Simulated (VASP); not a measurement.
# LuSb (Fm-3m) in VASP: notebook

The runs below take LuSb through electric field gradients, with LDA.

Everything below comes from runs of VASP 6.6.1. Logs are shortened: lines on timing, memory, paths and dates and some standing lists are left out, and cuts for length are marked.

### Step 1. The cell of the first run

Symmetry: Fm-3m, No. 225, cubic system. Conventional cell: a = 4.479 Å, b = 4.479 Å, c = 4.479 Å, α = 90.00°, β = 90.00°, γ = 90.00°. Within 3.0 Å of Lu (site symmetry m-3m) lie 6 Sb at 2.24 Å. Within 3.0 Å of Sb (site symmetry m-3m) lie 6 Lu at 2.24 Å.

### Step 2. Electric field gradients, LDA (11.23 Å³/atom)

Input file INCAR:

```
ALGO     = Normal         # electronic algorithm
EDIFF    = 1E-8           # SCF threshold, eV
ENCUT    = 520            # plane-wave cutoff, eV
GGA      = CA             # functional
ISIF     = 2              # what is computed and relaxed
ISMEAR   = -1             # smearing method
LASPH    = T              # aspherical terms in the spheres
LCHARG   = F              # write CHGCAR
LEFG     = T            
LREAL    = F              # projectors in reciprocal space
LWAVE    = F              # write WAVECAR
NBANDS   = 22             # bands
NELM     = 100            # most SCF steps
PREC     = Accurate       # precision mode
SIGMA    = 0.05           # smearing width, eV
```

Input file KPOINTS:

```
k-points
0
Gamma
  10 10 10
```

Input file POSCAR:

```
LuSb
1.0
    0.0000000000      2.2393981164      2.2393981164
    2.2393981164      0.0000000000      2.2393981164
    2.2393981164      2.2393981164      0.0000000000
Lu Sb
1 1
Direct
    0.0000000000      0.0000000000      0.0000000000
    0.5000000000      0.5000000000      0.5000000000
```

Potentials or basis: VASP PAW PBE potentials, release 64 (Lu, Sb).

The run is started by

```
cat potpaw_PBE.64/Lu/POTCAR potpaw_PBE.64/Sb/POTCAR > POTCAR
mpirun -np 1 vasp_std > vasp.out
```

OUTCAR:

```text
EDIFF = 1E-8
   ENCUT = 520
   GGA = CA
   ISIF = 2
   ISMEAR = -1
   LASPH = T
   LREAL = F
   NELM = 100
   PREC = Accurate

 ion  position               nearest neighbor table
   1  0.000  0.000  0.000-   2 2.24   2 2.24   2 2.24   2 2.24   2 2.24   2 2.24
   2  0.500  0.500  0.500-   1 2.24   1 2.24   1 2.24   1 2.24   1 2.24   1 2.24

  LATTYP: Found a face centered cubic cell.
 ALAT       =     4.4787962328

  Lattice vectors:

 A1 = (   0.0000000000,   2.2393981164,   2.2393981164)
 A2 = (   2.2393981164,   0.0000000000,   2.2393981164)
 A3 = (   2.2393981164,   2.2393981164,   0.0000000000)

Analysis of symmetry for initial positions (statically):
=====================================================================
 Subroutine PRICEL returns:
 Original cell was already a primitive cell.

 Routine SETGRP: Setting up the symmetry group for a
 face centered cubic supercell.

 Subroutine GETGRP returns: Found 48 space group operations
 (whereof 48 operations were pure point group operations)
 out of a pool of 48 trial point group operations.

The static configuration has the point symmetry O_h .

Analysis of symmetry for dynamics (positions and initial velocities):
=====================================================================
 Subroutine PRICEL returns:
 Original cell was already a primitive cell.

 Routine SETGRP: Setting up the symmetry group for a
 face centered cubic supercell.

 Subroutine GETGRP returns: Found 48 space group operations
 (whereof 48 operations were pure point group operations)
 out of a pool of 48 trial point group operations.

The dynamic configuration has the point symmetry O_h .

 Subroutine INISYM returns: Found 48 space group operations
 (whereof 48 operations are pure point group operations),
 and found     1 'primitive' translations

----------------------------------------------------------------------------------------

                                     Primitive cell

  volume of cell :      22.4607

  direct lattice vectors                    reciprocal lattice vectors
     0.000000000  2.239398116  2.239398116    -0.223274279  0.223274279  0.223274279
     2.239398116  0.000000000  2.239398116     0.223274279 -0.223274279  0.223274279
     2.239398116  2.239398116  0.000000000     0.223274279  0.223274279 -0.223274279

  length of vectors
     3.166987188  3.166987188  3.166987188     0.386722395  0.386722395  0.386722395

  position of ions in fractional coordinates (direct lattice)
     0.000000000  0.000000000  0.000000000
     0.500000000  0.500000000  0.500000000

  ion indices of the primitive-cell ions
   primitive index   ion index
                 1           1
                 2           2

----------------------------------------------------------------------------------------

 KPOINTS: k-points

Automatic generation of k-mesh.
 Grid dimensions read from file:
 generate k-points for:   10   10   10

 Generating k-lattice:

  Cartesian coordinates                     Fractional coordinates (reciprocal lattice)
    -0.022327428  0.022327428  0.022327428     0.100000000  0.000000000  0.000000000
     0.022327428 -0.022327428  0.022327428     0.000000000  0.100000000  0.000000000
     0.022327428  0.022327428 -0.022327428     0.000000000  0.000000000  0.100000000

  Length of vectors
     0.038672240  0.038672240  0.038672240

  Shift w.r.t. Gamma in fractional coordinates (k-lattice)
     0.000000000  0.000000000  0.000000000

 Subroutine IBZKPT returns following result:
 ===========================================

 Found     47 irreducible k-points:

 Following reciprocal coordinates:
            Coordinates               Weight
  0.000000  0.000000  0.000000      1.000000
  0.100000  0.000000  0.000000      8.000000
  0.200000  0.000000  0.000000      8.000000
  0.300000  0.000000  0.000000      8.000000
  0.400000  0.000000  0.000000      8.000000
  0.500000  0.000000  0.000000      4.000000
[... 16 lines left out ...]
  0.300000  0.300000  0.000000      6.000000
  0.400000  0.300000  0.000000     24.000000
 [... further k-points ...]
   k-points           NKPTS =     47   k-points in BZ     NKDIM =     47   number of bands    NBANDS=     22
   number of dos      NEDOS =    301   number of ions     NIONS =      2
   total plane-waves  NPLWV =  13824
   dimension x,y,z NGX =    24 NGY =   24 NGZ =   24
   dimension x,y,z NGXF=    48 NGYF=   48 NGZF=   48
   ions per type =               1   1
   NGX,Y,Z   is equivalent  to a cutoff of  12.60, 12.60, 12.60 a.u.
   NGXF,Y,Z  is equivalent  to a cutoff of  25.20, 25.20, 25.20 a.u.
 SYSTEM =  unknown system
   PREC   = accura    normal or accurate (medium, high low for compatibility)
   ISTART =      0    job   : 0-new  1-cont  2-samecut
   ICHARG =      2    charge: 1-file 2-atom 10-const
   ISPIN  =      1    spin polarized calculation?
   LNONCOLLINEAR =      F non collinear calculations
   LSORBIT =      F    spin-orbit coupling
   LASPH  =      T    aspherical Exc in radial PAW
   ENCUT  =  520.0 eV  38.22 Ry    6.18 a.u.   5.89  5.89  5.89*2*pi/ulx,y,z
   NELM   =    100;   NELMIN=  2; NELMDL= -5     # of ELM steps
   EDIFF  = 0.1E-07   stopping-criterion for ELM
   LREAL  =      F    real-space projection
   EDIFFG = 0.1E-06   stopping-criterion for IOM
   NSW    =      0    number of steps for IOM
   IBRION =     -1    ionic relax: 0-MD 1-quasi-New 2-CG
   NFREE  =      0    steps in history (QN), initial steepest desc. (CG)
   ISIF   =      2    stress and relaxation
   ISYM   =      2    0-nonsym 1-usesym 2-fastsym
   POTIM  = 0.5000    time-step for ionic-motion
   TEBEG  =    0.0;   TEEND  =   0.0 temperature during run
   PSTRESS=    0.0 pullay stress
   NELECT =      30.0000    total number of electrons
   NUPDOWN=      -1.0000    fix difference up-down
   EMIN   =  10.00;   EMAX   =-10.00  energy-range for DOS
   EFERMI =   0.00;   METHOD = LEGACY
   ISMEAR =    -1;   SIGMA  =   0.05  broadening in eV -4-tet -1-fermi 0-gaus
   EFERMI_NEDOS =   21; number of points for ismear=-14 and -15
   IALGO  =     38    algorithm
   IMIX   =      4    mixing-type and parameters
     AMIX     =   0.40;   BMIX     =  1.00
     AMIX_MAG =   1.60;   BMIX_MAG =  1.00
  volume/ion in A,a.u.               =      11.23        75.79
  Fermi-wavevector in a.u.,A,eV,Ry     =   1.802910  3.407005 44.225505  3.250483
  Thomas-Fermi vector in A             =   2.863129
   LORBIT       =      0    0 simple, 1 ext, 2 COOP (PROOUT), +10 PAW based schemes
   GGA     = CA    functional components
   LHFCALC =     F    Hartree Fock is set to
   AEXX    =    0.0000 exact exchange contribution
   IVDW    =     0    specifies the selected vdW correction
   LEPSILON=     F    determine dielectric tensor
   LRPA    =     F    only Hartree local field effects (RPA)
 non-spin polarized calculation
  energy-cutoff  :      520.00
  volume of cell :       22.46
 maximum number of plane-waves:       620
   NGX = 11   NGY = 11   NGZ = 11

 number of electron      29.9999996 magnetization

 Free energy of the ion-electron system (eV)
  ---------------------------------------------------
  ext. energy  EPLUGINS =         0.00000000
  ---------------------------------------------------
  free energy    TOTEN  =         3.19871136 eV

  energy without entropy =        3.20488617  energy(sigma->0) =        3.20179876

 E-fermi :  15.1538     XC(G=0): -15.6494

 val. band max:       15.0993864251   @ k =   0.1000   0.1000   0.0000
 cond. band min:      15.1623986725   @ k =   0.2000   0.1000   0.0000
 fundamental gap:      0.0630122475
 Fermi energy:        15.1537588154

 k-point     1 :       0.0000    0.0000    0.0000
  band No.  band energies     occupation
      1     -40.7752      2.00000
      2     -11.7935      2.00000
      3     -11.7935      2.00000
      4     -11.7935      2.00000
      5      -0.2570      2.00000
      6       9.4957      2.00000
[... 14 lines left out ...]
     21      20.8998      0.00000
     22      32.0031      0.00000

 k-point     2 :       0.1000    0.0000    0.0000
  band No.  band energies     occupation
      1     -40.7592      2.00000
      2     -12.0311      2.00000
      3     -11.7670      2.00000
      4     -11.7670      2.00000
      5       0.2458      2.00000
      6       9.4668      2.00000
[... 14 lines left out ...]
     21      22.6866      0.00000
     22      32.6780      0.00000

 k-point     3 :       0.2000    0.0000    0.0000
  band No.  band energies     occupation
      1     -40.7170      2.00000
      2     -12.5918      2.00000
      3     -11.6967      2.00000
      4     -11.6967      2.00000
      5       1.5619      2.00000
      6       9.3524      2.00000
[... 14 lines left out ...]
     21      25.5936      0.00000
     22      30.6752      0.00000

 k-point     4 :       0.3000    0.0000    0.0000
  band No.  band energies     occupation
      1     -40.6645      2.00000
      2     -13.1945      2.00000
      3     -11.6076      2.00000
      4     -11.6076      2.00000
      5       3.2711      2.00000
      6       9.0157      2.00000
[... 14 lines left out ...]
     21      28.5374      0.00000
     22      28.6452      0.00000

 k-point     5 :       0.4000    0.0000    0.0000
  band No.  band energies     occupation
      1     -40.6217      2.00000
      2     -13.6291      2.00000
      3     -11.5335      2.00000
      4     -11.5335      2.00000
      5       4.8791      2.00000
      6       8.3240      2.00000
[... 417 lines left out ...]
 k-point    22 :      -0.2000    0.2000    0.0000
  band No.  band energies     occupation
      1     -40.6361      2.00000
      2     -12.9987      2.00000
      3     -12.2363      2.00000
      4     -11.4875      2.00000
      5       3.9078      2.00000
      6       8.7586      2.00000
[... 14 lines left out ...]
     21      28.3531      0.00000
     22      30.3888      0.00000

 k-point    23 :       0.3000    0.3000    0.0000
  band No.  band energies     occupation
      1     -40.5911      2.00000
      2     -12.8144      2.00000
      3     -12.1800      2.00000
      4     -12.1800      2.00000
      5       3.2646      2.00000
      6       9.1086      2.00000
[... 14 lines left out ...]
     21      28.1316      0.00000
     22      28.7070      0.00000

 k-point    24 :       0.4000    0.3000    0.0000
  band No.  band energies     occupation
      1     -40.5427      2.00000
      2     -13.0995      2.00000
      3     -12.2592      2.00000
      4     -12.2107      2.00000
      5       3.5360      2.00000
      6       9.3078      2.00000
[... 14 lines left out ...]
     21      28.7967      0.00000
     22      30.4796      0.00000

 [... further k-points ...]

------------------------ aborting loop because EDIFF is reached ----------------------------------------

  FORCE on cell =-STRESS in cart. coord.  units (eV):
  Direction    XX          YY          ZZ          XY          YZ          ZX
  --------------------------------------------------------------------------------------
  -------------------------------------------------------------------------------------
  Total       47.7119421     47.7119421     47.7119421     -0.0000000     -0.0000000      0.0000000
  in kB     3403.4059649   3403.4059649   3403.4059649     -0.0000000     -0.0000000      0.0000000
  external PRESSURE =    3403.4059649 kB  Pullay stress =       0.0000000 kB

 VOLUME and BASIS-vectors are now :
 -----------------------------------------------------------------------------
  energy-cutoff  :      520.00
  volume of cell :       22.46
      direct lattice vectors                 reciprocal lattice vectors
     0.000000000  2.239398116  2.239398116    -0.223274279  0.223274279  0.223274279
     2.239398116  0.000000000  2.239398116     0.223274279 -0.223274279  0.223274279
     2.239398116  2.239398116  0.000000000     0.223274279  0.223274279 -0.223274279

 POSITION                                       TOTAL-FORCE (eV/Angst)
 -----------------------------------------------------------------------------------
      0.00000      0.00000      0.00000         0.000000     -0.000000     -0.000000
      2.23940      2.23940      2.23940        -0.000000      0.000000      0.000000
 -----------------------------------------------------------------------------------
    total drift:                                0.000000     -0.000000     -0.000000

  FREE ENERGIE OF THE ION-ELECTRON SYSTEM (eV)
  ---------------------------------------------------
  free  energy   TOTEN  =         3.1987113580 eV

  energy  without entropy=        3.2048861655  energy(sigma->0) =        3.20179876

 Electric field gradients (V/A^2)
---------------------------------------------------------------------
 ion       V_xx      V_yy      V_zz      V_xy      V_xz      V_yz
---------------------------------------------------------------------
   1      -0.000    -0.000     0.000    -0.002    -0.002    -0.002
   2       0.000     0.000    -0.000     0.000     0.000     0.000
---------------------------------------------------------------------

 Electric field gradients after diagonalization (V/A^2)
 (convention: |V_zz| > |V_xx| > |V_yy|)
----------------------------------------------------------------------
 ion       V_xx      V_yy      V_zz     asymmetry (V_yy - V_xx)/ V_zz
----------------------------------------------------------------------
   1       0.002     0.002    -0.005       0.000
   2      -0.000    -0.000     0.000       0.000
----------------------------------------------------------------------

           NMR quadrupolar parameters

 Cq : quadrupolar parameter    Cq=e*Q*V_zz/h
 eta: asymmetry parameters     (V_yy - V_xx)/ V_zz
 Q  : nuclear electric quadrupole moment in mb (millibarn)
----------------------------------------------------------------------
 ion       Cq(MHz)       eta       Q (mb)
----------------------------------------------------------------------
   1      -0.000       0.000       1.000
   2       0.000       0.000       1.000
----------------------------------------------------------------------
```

It took 18 s on 1 thread of AMD EPYC 9R45 (Zen 5), shared host; peak memory 0.13 GiB.

What came out:

```yaml
Free_energy: 3.1987 eV
Pressure: 340.3 GPa
Band_gap_on_the_k_mesh: zero (bands 15 and 16 overlap by 2.96 eV)
Largest_electric_field_gradient_by_atom: zero within the noise of the run
```

Levels at points of the mesh, in eV from the Fermi level:
```tsv
k point	band 11	band 12	band 13	band 14	band 15	band 16	band 17	band 18	band 19	band 20
(0.00, 0.00, 0.00)	-5.19	-5.19	-0.43	-0.43	-0.43	2.96	2.96	5.70	5.70	5.70
(0.50, 0.00, 0.00)	-5.25	-5.17	-4.89	-4.67	-4.67	3.96	3.96	6.20	6.49	11.35
(0.50, 0.50, 0.00)	-5.38	-5.17	-4.49	-2.83	2.32	2.32	5.52	6.56	6.56	8.75
```

Caveat: the cell stands under pressure; the PAW data sets were made with another functional, which shifts forces and pressure a little; spin-orbit coupling is left out, which moves the levels of the heavy elements.

### Step 3. Electric field gradients, LDA (16.85 Å³/atom)

This run uses another cell than the first one, of 16.85 Å³/atom.

Input file INCAR:

```
PREC = Accurate
ENCUT = 520
EDIFF = 1E-8
ISMEAR = -1
SIGMA = 0.05
LREAL = F
LASPH = T
NELM = 80
ALGO = Normal
ISIF = 2
LWAVE = F
LCHARG = F
GGA = CA
LEFG = T
NBANDS = 22
```

Input file KPOINTS:

```
regular mesh
0
Gamma
  10 10 10
```

Input file POSCAR:

```
LuSb
1.0
    0.0000000000      2.5634709186      2.5634709186
    2.5634709186      0.0000000000      2.5634709186
    2.5634709186      2.5634709186      0.0000000000
Lu Sb
1 1
Direct
    0.0000000000      0.0000000000      0.0000000000
    0.5000000000      0.5000000000      0.5000000000
```

Potentials or basis: VASP PAW PBE potentials, release 64 (Lu, Sb).

The run is started by

```
cat potpaw_PBE.64/Lu/POTCAR potpaw_PBE.64/Sb/POTCAR > POTCAR
mpirun -np 1 vasp_std > vasp.out
```

OUTCAR:

```text
PREC = Accurate
   ENCUT = 520
   EDIFF = 1E-8
   ISMEAR = -1
   LREAL = F
   LASPH = T
   NELM = 80
   ISIF = 2
   GGA = CA

 ion  position               nearest neighbor table
   1  0.000  0.000  0.000-   2 2.56   2 2.56   2 2.56   2 2.56   2 2.56   2 2.56
   2  0.500  0.500  0.500-   1 2.56   1 2.56   1 2.56   1 2.56   1 2.56   1 2.56

  LATTYP: Found a face centered cubic cell.
 ALAT       =     5.1269418372

  Lattice vectors:

 A1 = (   0.0000000000,   2.5634709186,   2.5634709186)
 A2 = (   2.5634709186,   0.0000000000,   2.5634709186)
[... 811 lines left out ...]
  ---------------------------------------------------
  free  energy   TOTEN  =        -8.9666456056 eV

  energy  without entropy=       -8.9623470630  energy(sigma->0) =       -8.96449633

 Electric field gradients (V/A^2)
---------------------------------------------------------------------
 ion       V_xx      V_yy      V_zz      V_xy      V_xz      V_yz
---------------------------------------------------------------------
   1      -0.000     0.000    -0.000    -0.001    -0.001    -0.001
   2      -0.000    -0.000    -0.000     0.000     0.000     0.000
---------------------------------------------------------------------

 Electric field gradients after diagonalization (V/A^2)
 (convention: |V_zz| > |V_xx| > |V_yy|)
----------------------------------------------------------------------
 ion       V_xx      V_yy      V_zz     asymmetry (V_yy - V_xx)/ V_zz
----------------------------------------------------------------------
   1       0.001     0.001    -0.003       0.000
   2      -0.000    -0.000     0.000       0.000
----------------------------------------------------------------------

           NMR quadrupolar parameters

 Cq : quadrupolar parameter    Cq=e*Q*V_zz/h
 eta: asymmetry parameters     (V_yy - V_xx)/ V_zz
 Q  : nuclear electric quadrupole moment in mb (millibarn)
----------------------------------------------------------------------
 ion       Cq(MHz)       eta       Q (mb)
----------------------------------------------------------------------
   1      -0.000       0.000       1.000
   2       0.000       0.000       1.000
----------------------------------------------------------------------
```

stdout:

```text
POSCAR found type information on POSCAR LuSb
 POSCAR found :  2 types and       2 ions
 scaLAPACK will be used
 -----------------------------------------------------------------------------
|                                                                             |
|                                                                             |
|     You enforced a specific xc type in the INCAR file but a different       |
|     I HOPE YOU KNOW WHAT YOU ARE DOING!                                     |
|                                                                             |
 -----------------------------------------------------------------------------

 LDA part: xc-table for (Slater(with rela. corr.)+CA(PZ))
 , standard interpolation
 POSCAR, INCAR and KPOINTS ok, starting setup
 FFT: planning ... GRIDC
 FFT: planning ... GRID_SOFT
 FFT: planning ... GRID
 WAVECAR not read
 entering main loop
ion   1

ion   2
```

Run time: 29 s. Hardware: 1 thread of AMD EPYC 9R45 (Zen 5), shared host; peak memory 0.15 GiB.

Results:

| Quantity | Value |
| --- | --- |
| Free energy | -8.9666 eV |
| Pressure | 77.4 GPa |
| Band gap on the k mesh | zero (bands 15 and 16 overlap by 0.95 eV) |
| Largest electric field gradient by atom | zero within the noise of the run |

Levels at points of the mesh, in eV from the Fermi level:
```csv
k point,band 11,band 12,band 13,band 14,band 15,band 16,band 17,band 18,band 19,band 20
"(0.00, 0.00, 0.00)",-4.64,-4.64,0.53,0.53,0.53,2.35,2.35,2.68,2.68,2.68
"(0.50, 0.00, 0.00)",-4.68,-4.64,-4.61,-3.12,-3.12,3.94,3.94,4.48,4.88,8.64
"(0.50, 0.50, 0.00)",-4.71,-4.65,-3.85,-2.31,0.02,0.02,4.07,4.66,5.52,5.52
```

Caveat: the cell stands under pressure; the PAW data sets were made with another functional, which shifts forces and pressure a little; spin-orbit coupling is left out, which moves the levels of the heavy elements.
